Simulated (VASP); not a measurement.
Computed with PBEsol GGA, VASP's PBE PAW potentials (set 64) (plane waves; VASP 6.6.1).

VASP input:

POSCAR:
```
KCl
1
    0.0000000000     2.7370808305     2.7370808305
    2.7370808305     0.0000000000     2.7370808305
    2.7370808305     2.7370808305    -0.0000000000
K Cl
1 1
Direct
  0.0000000000   0.0000000000   0.0000000000
  0.5000000000   0.5000000000   0.5000000000
```

**INCAR**
```
SYSTEM = KCl
PREC = Accurate
ENCUT = 500
EDIFF = 1E-6
NELM = 100
ALGO = Normal
LREAL = .FALSE.
LASPH = .TRUE.
ISMEAR = 0
SIGMA = 0.05
GGA = PS
LWAVE = .FALSE.
LCHARG = .FALSE.
IBRION = 2
ISIF = 3
NSW = 40
EDIFFG = -0.02
PSTRESS = 200
```

KPOINTS:
```
Automatic mesh
0
Gamma
8 8 8
0 0 0
```

POTCAR, in this order: K_sv Cl (PBE.64 set). Program: vasp_std.

Question: What does the run give for the energy per atom (σ→0) and band gap (on the k-mesh)?

Answer: 
```
Quantity                          Result
------------------------  --------------
energy per atom (σ→0)     -3.090 eV/atom
band gap (on the k-mesh)         5.47 eV
```

### OSZICAR
```
...
DAV:   6    -0.618881252375E+01    0.22368E+00   -0.42194E-01   836   0.480E+00    0.618E+00
DAV:   7    -0.617679556276E+01    0.12017E-01   -0.15394E-01   932   0.283E+00    0.262E+00
DAV:   8    -0.617996297861E+01   -0.31674E-02   -0.20723E-02   888   0.146E+00    0.312E-01
DAV:   9    -0.617997624680E+01   -0.13268E-04   -0.50910E-04   908   0.213E-01    0.120E-01
DAV:  10    -0.618018887082E+01   -0.21262E-03   -0.40567E-04   856   0.161E-01    0.616E-02
DAV:  11    -0.618018039044E+01    0.84804E-05   -0.45526E-05   896   0.652E-02    0.856E-03
DAV:  12    -0.618018121233E+01   -0.82189E-06   -0.51529E-06   884   0.205E-02
   1 F= -.10608612E+01 E0= -.10608612E+01  d E =-.106086E+01
```

In the log's last line, F and E0 include the pressure–volume term, while the energy per atom in the table doesn't.

The compound is KCl held in the rock salt structure, which isn't the stable one here: at such pressures, KCl takes the CsCl structure. It was relaxed first under an external pressure of 20 GPa.
